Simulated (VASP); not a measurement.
# NaB3 under several levels and settings, part 4 of 6

Aim: see what NaB3 gives as the level of theory, the job and the settings change. The cell is generated by rule, not measured, and may not be a known phase.

VASP 6.6.1, plane waves and PAW; the level of theory is named at each step.

Still holding for the runs below: The k-mesh is coarse for a metal.

So far, pressure (GPa): step 2 (rough relaxation of the start cell) 0.0894; step 3 (second relaxation) -0.192; step 4 (reference run) 0.0614; step 5 (a semilocal run for the hybrid's start) -0.523.

### 7. Total energy, forces and stress (PBEsol, through ASE)

This step: PBEsol, spin-polarised from a ferromagnetic start; plane waves and PAW (Na_pv, B); invented cell (VASP 6.6.1).

A single point gives energy, forces and stress at these settings. PBEsol restores the gradient expansion of exchange and is tuned for the cells of solids.

The input, run.py:

```python
import numpy as np
from ase.calculators.vasp import Vasp
from ase.io import read
from ase.dft.bandgap import bandgap

atoms = read('NaB3.cif')

calc = Vasp(
    xc='pbesol',
    pp='PBE',
    prec='Accurate',
    encut=420,
    ediff=1e-06,
    nelm=100,
    ismear=0,
    sigma=0.01,
    lreal=False,
    algo='Normal',
    nbands=16,
    ispin=2,
    lorbit=11,
    lwave=False,
    lcharg=False,
    kpar=2,
    isif=2,
    pp_version='64',
    setups={'Na': '_pv', 'B': ''},
    kpts=(7, 7, 4),
    gamma=True,
    txt='vasp.out',
    magmom=[0.5, 0.0, 0.0, 0.0],
)
atoms.calc = calc

print("energy (eV):", round(atoms.get_potential_energy(), 6))
print("Fermi level (eV):", round(calc.get_fermi_level(), 4))
print("forces (eV/A):")
print(np.round(atoms.get_forces(), 4))
print("stress (GPa, Voigt, tension positive):", np.round(atoms.get_stress() * 160.21766, 3))
print("magnetic moment (muB):", round(atoms.get_magnetic_moment(), 3))
gap, p1, p2 = bandgap(calc, direct=False)
print("gap on the mesh (eV):", round(gap, 4))
```

The input, NaB3.cif:

```cif
data_NaB3
_cell_length_a 3.42703440
_cell_length_b 3.42703440
_cell_length_c 4.96148198
_cell_angle_alpha 90.00000000
_cell_angle_beta 90.00000000
_cell_angle_gamma 120.00000000
_space_group_name_H-M_alt 'P-6m2'
_space_group_name_Hall 'P -6 2'
_space_group_IT_number 187
loop_
_space_group_symop_operation_xyz
'x,y,z'
'-x+y,-x,-z'
'-y,x-y,z'
'x,y,-z'
'-x+y,-x,z'
'-y,x-y,-z'
'-y,-x,-z'
'x,x-y,z'
'-x+y,y,-z'
'-y,-x,z'
'x,x-y,-z'
'-x+y,y,z'
loop_
_atom_site_label
_atom_site_type_symbol
_atom_site_symmetry_multiplicity
_atom_site_Wyckoff_symbol
_atom_site_fract_x
_atom_site_fract_y
_atom_site_fract_z
_atom_site_occupancy
Na1 Na 1 b 0.0000000000 0.0000000000 0.5000000000 1
B1 B 3 j 0.8330165201 0.1669834799 0.0000000000 1
```

PAW data sets: Na_pv and B (PBE family, release 64).

The run is started by

```
$ export ASE_VASP_COMMAND="mpirun -np 2 vasp_std"
$ python run.py
```

Numbers of over 12 decimals in the logs are rounded to 6 here.

Output:

```text
energy (eV): -20.382699
Fermi level (eV): 3.0034
forces (eV/A):
[[-0.      0.     -0.    ]
 [ 0.0264 -0.0152  0.    ]
 [-0.0264 -0.0152  0.    ]
 [ 0.      0.0305 -0.    ]]
stress (GPa, Voigt, tension positive): [0.664 0.664 2.172 0.    0.    0.   ]
magnetic moment (muB): 0.0
gap on the mesh (eV): 0.0
```

It took 18 s on 2 MPI ranks of AMD EPYC 7R43, shared host; peak memory 0.27 GiB.

ASE turned this into the INCAR:

```
ENCUT = 420.000000
SIGMA = 0.010000
EDIFF = 1.00e-06
ALGO = Normal
GGA = PS
PREC = Accurate
ISIF = 2
ISMEAR = 0
ISPIN = 2
KPAR = 2
LORBIT = 11
NBANDS = 16
NELM = 100
MAGMOM = 1*0.5000 3*0.0000
LCHARG = .FALSE.
LWAVE = .FALSE.
LREAL = .FALSE.
```

The KPOINTS that ASE wrote:

```
KPOINTS created by Atomic Simulation Environment
0
Gamma
7 7 4
0 0 0
```

vasp.out:

```text
[banner, memory and clock lines left out]
running    2 mpi-ranks, on    1 nodes
 distrk:  each k-point on    1 cores,    2 groups
 distr:  one band on    1 cores,    1 groups

 POSCAR found type information on POSCAR NaB
 POSCAR found :  2 types and       4 ions
 [... a notice as in an earlier step ...]

 LDA part: xc-table for (Slater+PW92), standard interpolation
 POSCAR, INCAR and KPOINTS ok, starting setup
 FFT: planning ... GRIDC
 FFT: planning ... GRID_SOFT
 FFT: planning ... GRID
 WAVECAR not read
 entering main loop
       N       E                     dE             d eps       ncg     rms          rms(c)
DAV:   1     0.618039333353E+02    0.61804E+02   -0.65997E+03  1560   0.820E+02
DAV:   2    -0.194914234022E+02   -0.81295E+02   -0.74363E+02  1752   0.234E+02
DAV:   3    -0.232199200329E+02   -0.37285E+01   -0.36866E+01  2008   0.483E+01
DAV:   4    -0.232611256658E+02   -0.41206E-01   -0.41186E-01  1848   0.526E+00
DAV:   5    -0.232618186406E+02   -0.69297E-03   -0.69295E-03  2080   0.670E-01    0.681E+00
DAV:   6    -0.211429143717E+02    0.21189E+01   -0.12415E+00  2040   0.844E+00    0.349E+00
DAV:   7    -0.203419225310E+02    0.80099E+00   -0.11794E+00  1968   0.774E+00    0.210E+00
DAV:   8    -0.203864259107E+02   -0.44503E-01   -0.13588E-01  1808   0.289E+00    0.614E-01
DAV:   9    -0.203890110381E+02   -0.25851E-02   -0.25539E-02  1840   0.129E+00    0.370E-01
DAV:  10    -0.203835105164E+02    0.55005E-02   -0.64377E-03  1944   0.625E-01    0.114E-01
DAV:  11    -0.203826612391E+02    0.84928E-03   -0.17328E-03  2064   0.297E-01    0.664E-02
DAV:  12    -0.203827298624E+02   -0.68623E-04   -0.33592E-04  1816   0.149E-01    0.216E-02
DAV:  13    -0.203827592703E+02   -0.29408E-04   -0.44501E-05  1912   0.544E-02    0.113E-02
DAV:  14    -0.203827549264E+02    0.43439E-05   -0.11097E-05  1992   0.219E-02    0.414E-03
DAV:  15    -0.203827554303E+02   -0.50390E-06   -0.29107E-06  2016   0.111E-02
   1 F= -.20382755E+02 E0= -.20382699E+02  d E =-.112215E-03  mag=     0.0004
```

Parts of OUTCAR (step 7):

```text
   k-points           NKPTS =     24   k-points in BZ     NKDIM =     24   number of bands    NBANDS=     16

   NELECT =      16.0000    total number of electrons

 E-fermi :   3.0034

 spin component 1
 k-point     1 :       0.0000    0.0000    0.0000
  band No.  band energies     occupation
    ...
      5      -3.2310      1.00000
      6      -1.7770      1.00000
      7       2.3070      1.00000
      8       2.3070      1.00000
      9       2.6851      1.00000
     10       7.5008      0.00000
     11       7.5008      0.00000
     12      10.2421      0.00000
     13      10.2421      0.00000
     14      12.5387      0.00000
    ...

 k-point     2 :       0.1429    0.0000    0.0000
  band No.  band energies     occupation
    ...
      4      -9.2279      1.00000
      5      -3.5300      1.00000
      6      -1.4766      1.00000
      7       1.3391      1.00000
      8       2.1475      1.00000
      9       3.0497      0.00000
     10       7.9957      0.00000
     11       8.3654      0.00000
     12       8.6597      0.00000
     13       9.9238      0.00000
    ...

  Total       -0.2090329     -0.2090329     -0.6841604      0.0000000     -0.0000000     -0.0000000
  in kB       -6.6366078     -6.6366078    -21.7214872      0.0000000     -0.0000000     -0.0000000
  external PRESSURE =     -11.6649009 kB  Pullay stress =       0.0000000 kB

 POSITION                                       TOTAL-FORCE (eV/Angst)
 -----------------------------------------------------------------------------------
      0.00000      0.00000      2.48074        -0.000000      0.000000     -0.000000
      2.56865      0.49559      0.00000         0.026407     -0.015246      0.000000
      0.85839      0.49559      0.00000        -0.026407     -0.015246      0.000000
      1.71352      1.97672      0.00000         0.000000      0.030492     -0.000000
 -----------------------------------------------------------------------------------
    total drift:                                0.000000     -0.000000      0.000000

  FREE ENERGIE OF THE ION-ELECTRON SYSTEM (eV)
  ---------------------------------------------------
  free  energy   TOTEN  =       -20.3827554303 eV

  energy  without entropy=      -20.3826432150  energy(sigma->0) =      -20.38269932

 magnetization (x)
# of ion       s       p       d       tot
------------------------------------------
    1       -0.000  -0.000   0.000  -0.000
    2        0.000   0.000   0.000   0.000
    3        0.000   0.000   0.000   0.000
    4        0.000   0.000   0.000   0.000
--------------------------------------------------
tot          0.000   0.000   0.000   0.000

[... 3 parts as in an earlier step ...]

[... 18 further parts left out ...]
```

Numbers from this step:

```yaml
scf_cycles: 15
irreducible_k_points: 24
free_energy_toten: -20.38 eV
energy_at_zero_smearing: -20.38 eV
fermi_energy: 3.003 eV
pressure: -1.166 GPa
```

At these settings, which differ from those of the relaxation, the cell is under a tension of 1.2 GPa.

### 8. Relaxing cell and atoms (BLYP, atoms displaced, through ASE)

This step: BLYP; plane waves and PAW (Na_pv, B); invented cell (VASP 6.6.1).

Properties are meant for the cell that this level of theory prefers, so cell and atoms are relaxed first (ISIF = 3) until forces and stress are small; EDIFFG sets the threshold. BLYP comes from molecular chemistry and underbinds dense solids.

The input, run.py:

```python
import numpy as np
from ase.calculators.vasp import Vasp
from ase.io import read

atoms = read('structure.vasp')

calc = Vasp(
    xc='blyp',
    pp='PBE',
    prec='Accurate',
    encut=420,
    ediff=1e-06,
    nelm=100,
    ismear=1,
    sigma=0.1,
    lreal=False,
    algo='Normal',
    nbands=14,
    lorbit=11,
    lwave=False,
    lcharg=False,
    kpar=2,
    ibrion=2,
    nsw=60,
    isif=3,
    ediffg=-0.01,
    pp_version='64',
    setups={'Na': '_pv', 'B': ''},
    kpts=(7, 7, 4),
    gamma=True,
    txt='vasp.out',
)
atoms.calc = calc

print("energy (eV):", round(atoms.get_potential_energy(), 6))
print("Fermi level (eV):", round(calc.get_fermi_level(), 4))
print("forces (eV/A):")
print(np.round(atoms.get_forces(), 4))
print("stress (GPa, Voigt, tension positive):", np.round(atoms.get_stress() * 160.21766, 3))
print("cell (A, degrees):", np.round(atoms.cell.cellpar(), 4))
print("volume (A^3):", round(atoms.get_volume(), 4))
print("positions:")
print(np.round(atoms.get_scaled_positions(), 5))
```

The input, structure.vasp:

```
NaB3
1.0
    3.4270343935      0.0000000000      0.0000000000
   -1.7135171967      2.9678988500      0.0000000000
    0.0000000000      0.0000000000      4.9614819805
Na B
1 3
Direct
    0.0044730000      0.0020900000      0.4999180000
    0.8286200000      0.1657470000     -0.0026410000
    0.8323930000      0.6650340000     -0.0006570000
    0.3354180000      0.1675990000     -0.0018400000
```

Output:

```text
energy (eV): -17.668693
Fermi level (eV): 3.4459
forces (eV/A):
[[ 0.0035  0.0019 -0.0023]
 [ 0.0014 -0.0033  0.0019]
 [-0.0005  0.0037 -0.0003]
 [-0.0043 -0.0023  0.0007]]
stress (GPa, Voigt, tension positive): [-0.085  0.016  0.071 -0.013  0.007 -0.024]
cell (A, degrees): [  3.4458   3.4427   4.964   89.9137  90.0372 120.0121]
volume (A^3): 50.9921
positions:
[[0.00472 0.00221 0.49877]
 [0.83164 0.1665  0.99854]
 [0.8316  0.66525 0.99881]
 [0.33294 0.16651 0.99866]]
```

It took 2.3 min on 2 MPI ranks; peak memory 0.29 GiB; 4.5 min of CPU time.

ASE turned this into the INCAR:

```
AGGAC = 1.000000
AGGAX = 1.000000
ALDAC = 0.000000
ENCUT = 420.000000
SIGMA = 0.100000
ALDAX = 1.000000
EDIFF = 1.00e-06
EDIFFG = -1.00e-02
ALGO = Normal
GGA = B5
PREC = Accurate
IBRION = 2
ISIF = 3
ISMEAR = 1
KPAR = 2
LORBIT = 11
NBANDS = 14
NELM = 100
NSW = 60
LCHARG = .FALSE.
LWAVE = .FALSE.
LREAL = .FALSE.
```

The KPOINTS that ASE wrote:

```
KPOINTS created by Atomic Simulation Environment
0
Gamma
7 7 4
0 0 0
```

vasp.out:

```text
[banner, memory and clock lines left out]
running    2 mpi-ranks, on    1 nodes
 distrk:  each k-point on    1 cores,    2 groups
 distr:  one band on    1 cores,    1 groups

 POSCAR found type information on POSCAR NaB
 POSCAR found :  2 types and       4 ions
 [... a notice as in an earlier step ...]

 LDA part: xc-table for (Slater(with rela. corr.)+VWN5), standard interpolation
 POSCAR, INCAR and KPOINTS ok, starting setup
 FFT: planning ... GRIDC
 FFT: planning ... GRID_SOFT
 FFT: planning ... GRID
 WAVECAR not read
 entering main loop
       N       E                     dE             d eps       ncg     rms          rms(c)
DAV:   1     0.656197861671E+02    0.65620E+02   -0.69759E+03  2778   0.989E+02
DAV:   2    -0.166138724036E+02   -0.82234E+02   -0.74920E+02  3084   0.248E+02
DAV:   3    -0.209958425895E+02   -0.43820E+01   -0.42399E+01  3620   0.559E+01
DAV:   4    -0.210630522673E+02   -0.67210E-01   -0.67112E-01  3182   0.699E+00
DAV:   5    -0.210642542652E+02   -0.12020E-02   -0.12019E-02  3656   0.911E-01    0.599E+00
DAV:   6    -0.185264680953E+02    0.25378E+01   -0.17604E+00  3528   0.855E+00    0.319E+00
DAV:   7    -0.176664123866E+02    0.86006E+00   -0.24469E+00  3570   0.865E+00    0.942E-01
DAV:   8    -0.176967815224E+02   -0.30369E-01   -0.28400E-01  3396   0.393E+00    0.754E-01
DAV:   9    -0.176659616030E+02    0.30820E-01   -0.33834E-02  3354   0.129E+00    0.172E-01
DAV:  10    -0.176640538441E+02    0.19078E-02   -0.34710E-03  3600   0.430E-01    0.991E-02
DAV:  11    -0.176636886101E+02    0.36523E-03   -0.10583E-03  3024   0.291E-01    0.592E-02
DAV:  12    -0.176633702851E+02    0.31832E-03   -0.56149E-04  3644   0.141E-01    0.111E-02
DAV:  13    -0.176633802165E+02   -0.99314E-05   -0.29757E-05  2928   0.376E-02    0.606E-03
DAV:  14    -0.176633817666E+02   -0.15501E-05   -0.57502E-06  3312   0.165E-02    0.192E-03
DAV:  15    -0.176633822396E+02   -0.47299E-06   -0.71412E-07  2568   0.611E-03
   1 F= -.17663382E+02 E0= -.17662780E+02  d E =-.176634E+02
 curvature:   0.00 expect dE= 0.000E+00 dE for cont linesearch  0.000E+00
 trial: gam= 0.00000 g(F)=  0.857E-02 g(S)=  0.887E-02 ort = 0.000E+00 (trialstep = 0.100E+01)
 search vector abs. value=  0.174E-01
 bond charge predicted
       N       E                     dE             d eps       ncg     rms          rms(c)
DAV:   1    -0.176799517037E+02   -0.16570E-01   -0.87673E-01  2970   0.104E+01    0.748E-01
DAV:   2    -0.176701181637E+02    0.98335E-02   -0.33134E-02  3498   0.210E+00    0.377E-01
DAV:   3    -0.176669135656E+02    0.32046E-02   -0.65494E-03  3552   0.993E-01    0.717E-02
DAV:   4    -0.176667808125E+02    0.13275E-03   -0.62963E-04  3342   0.261E-01    0.377E-02
DAV:   5    -0.176667458245E+02    0.34988E-04   -0.23934E-05  3318   0.469E-02    0.450E-03
DAV:   6    -0.176667458915E+02   -0.66990E-07   -0.22191E-06  3138   0.113E-02
   2 F= -.17666746E+02 E0= -.17666289E+02  d E =-.336365E-02
[...]
3 F= -.17668710E+02 E0= -.17668215E+02  d E =-.532807E-02
[...]
4 F= -.17668994E+02 E0= -.17668532E+02  d E =-.283321E-03
[...]
5 F= -.17668997E+02 E0= -.17668531E+02  d E =-.286278E-03
[...]
6 F= -.17669099E+02 E0= -.17668637E+02  d E =-.102409E-03
 trial-energy change:   -0.000102  1 .order   -0.000103   -0.000132   -0.000075
 step:   2.0714(harm=  2.0714)  dis= 0.00311  next Energy=   -17.669148 (dE=-0.151E-03)
 bond charge predicted
       N       E                     dE             d eps       ncg     rms          rms(c)
DAV:   1    -0.176691554606E+02   -0.56347E-04   -0.17234E-02  2772   0.100E+00    0.341E-02
DAV:   2    -0.176691534866E+02    0.19740E-05   -0.29227E-04  3618   0.141E-01    0.190E-02
DAV:   3    -0.176691483820E+02    0.51046E-05   -0.15428E-05  3440   0.332E-02    0.649E-03
DAV:   4    -0.176691482102E+02    0.17175E-06   -0.15017E-06  2960   0.986E-03
   7 F= -.17669148E+02 E0= -.17668693E+02  d E =-.151623E-03
 curvature:  -1.21 expect dE=-0.252E-04 dE for cont linesearch -0.600E-07
 trial: gam= 0.13288 g(F)=  0.364E-05 g(S)=  0.172E-04 ort = 0.291E-05 (trialstep = 0.114E+01)
 search vector abs. value=  0.247E-04
 reached required accuracy - stopping structural energy minimisation
```

OUTCAR, selected parts (step 8):

```text
   k-points           NKPTS =     99   k-points in BZ     NKDIM =     99   number of bands    NBANDS=     14

   NELECT =      16.0000    total number of electrons

 E-fermi :   3.4459

 k-point     1 :       0.0000    0.0000    0.0000
  band No.  band energies     occupation
    ...
      5      -2.7401      2.00000
      6      -1.1110      2.00000
      7       2.7025      2.00000
      8       2.7222      2.00000
      9       3.2366      2.01169
     10       7.7946      0.00000
     11       7.8182      0.00000
     12      10.6515      0.00000
     13      10.6802      0.00000
     14      13.4912      0.00000

  Total        0.0269950     -0.0049421     -0.0226287      0.0077894      0.0040023     -0.0022307
  in kB        0.8481867     -0.1552811     -0.7109956      0.2447426      0.1257512     -0.0700874
  external PRESSURE =      -0.0060300 kB  Pullay stress =       0.0000000 kB

 POSITION                                       TOTAL-FORCE (eV/Angst)
 -----------------------------------------------------------------------------------
      0.01165      0.00829      2.47588         0.003479      0.001918     -0.002310
      2.57730      0.50013      4.95620         0.001358     -0.003257      0.001880
      1.71808      1.98684      4.95881        -0.000538      0.003680     -0.000264
      0.85884      0.49989      4.95737        -0.004300     -0.002341      0.000694
 -----------------------------------------------------------------------------------
    total drift:                                0.000878      0.000408      0.000212

  FREE ENERGIE OF THE ION-ELECTRON SYSTEM (eV)
  ---------------------------------------------------
  free  energy   TOTEN  =       -17.6691482102 eV

  energy  without entropy=      -17.6677820053  energy(sigma->0) =      -17.66869281

[... 4 parts as in an earlier step ...]

[... 13 further parts left out ...]
```

CONTCAR:

```
Na B
   1.00000000000000
     3.4458337527813683    0.0005301402012485   -0.0011198938459613
    -1.7224578940760820    2.9808669061249953    0.0025926899498173
    -0.0016139046251312    0.0033829327527388    4.9639512579632630
  Na              B
     1     3
Direct
     0.0047219311893411    0.0022147815030370    0.4987719943886693
     0.8316421706047280    0.1664976758857042    0.9985399029546721
     0.8315996399238138    0.6652505823102105    0.9988051456656244
     0.3329402582821156    0.1665069603010554    0.9986629569910400
```

The steps of the relaxation:

```csv
step,energy less that of the first step (eV),largest force (eV/Å),pressure (GPa),volume (Å³)
1,0.0000,0.2940,1.22,50.46
2,-0.0034,0.2151,-0.46,51.17
3,-0.0053,0.0728,0.15,50.90
4,-0.0056,0.0304,-0.09,51.01
5,-0.0056,0.0258,-0.04,51.00
6,-0.0057,0.0153,-0.04,50.99
7,-0.0058,0.0049,0.00,50.99
```

```csv
cell as run,before,after,change
a (Å),3.427,3.446,+0.5 %
b (Å),3.427,3.443,+0.5 %
c (Å),4.961,4.964,+0.0 %
α (°),90.00,89.91,-0.1 %
β (°),90.00,90.04,+0.0 %
γ (°),120.00,120.01,+0.0 %
volume (Å³/atom),12.62,12.75,+1.0 %
```

The atoms that moved most (Å, as changes of fractional coordinates times the final cell):

| atom | dx | dy | dz | length |
| --- | --- | --- | --- | --- |
| B2 | 0.009 | 0.002 | 0.006 | 0.011 |
| B4 | -0.007 | -0.003 | 0.002 | 0.008 |
| Na1 | 0.001 | 0.000 | -0.006 | 0.006 |

The relaxed structure:

```
Na B
1.0
     3.44583    0.00053   -0.00112
    -1.72246    2.98087    0.00259
    -0.00161    0.00338    4.96395
Na B
1 3
Cartesian
  0.0117 0.0083 2.4759
  2.5773 0.5001 4.9562
  1.7181 1.9868 4.9588
  0.8588 0.4999 4.9574
```

This step gave:

```
bands                           : 14
irreducible k-points            : 99
symmetry operations             : 1
free energy (TOTEN)             : -17.67 eV
energy at zero smearing         : -17.67 eV
Fermi energy                    : 3.446 eV
pressure                        : -6.03e-4 GPa
SCF cycles over all ionic steps : 43
```

It ends with a largest force of 0.005 eV/Å and a pressure of 0.00 GPa.

(Continued in part 5 of 6.)

[Lines on the potential files, build, host, timing and source positions are cut from VASP's logs without a mark.]

[Logs are printed without paths, hosts, clocks, repeated set-up lines and the standing remarks that a program may print on its own settings, such as how far it seeks lower states.]

[Hosts, paths, dates, database ids (printed as entryN), source tags and the programs' standing remarks are cut or masked in the printed files.]

[A measured line is paired with the nearest computed mode of its activity, which favours agreement.]

[In band tables of VASP the shares of atoms and orbitals are scaled to a sum of 1 inside the atoms' spheres.]
